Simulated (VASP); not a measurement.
Here is the system:

```
SrCl2
1.0
    0.00000     3.44742     3.50115
    3.47346     0.00000     3.50115
    3.47346     3.44742     0.00000
Sr Cl
1 2
Direct
  0.00000   0.00000   0.00000
  0.25000   0.25000   0.25000
  0.74164   0.75836   0.75836
```

Method: PBE GGA, VASP's PBE PAW potentials (set 64) (plane waves; VASP 6.6.1). Numerical set-up: 400 eV cut-off, 5×5×5 Γ-centred mesh, Gaussian smearing of 0.050 eV, potentials Sr_sv Cl.

Problem. Which forces act on the atoms, in eV/Å?

Solution. 
```csv
atom,Fx,Fy,Fz
Sr1,0.084,0.000,0.000
Cl2,0.086,0.000,0.000
Cl3,-0.170,0.000,0.000
```

Problem. Give the stress tensor in GPa (positive for a compressed cell).

Solution. 
```
1.60  0.00  0.00
0.00  1.97  0.30
0.00  0.30  1.16
```
The pressure is its mean diagonal, 1.58 GPa.

The compound is SrCl2 in the fluorite structure. The cell was not relaxed at this level, atoms are displaced from their ideal sites.
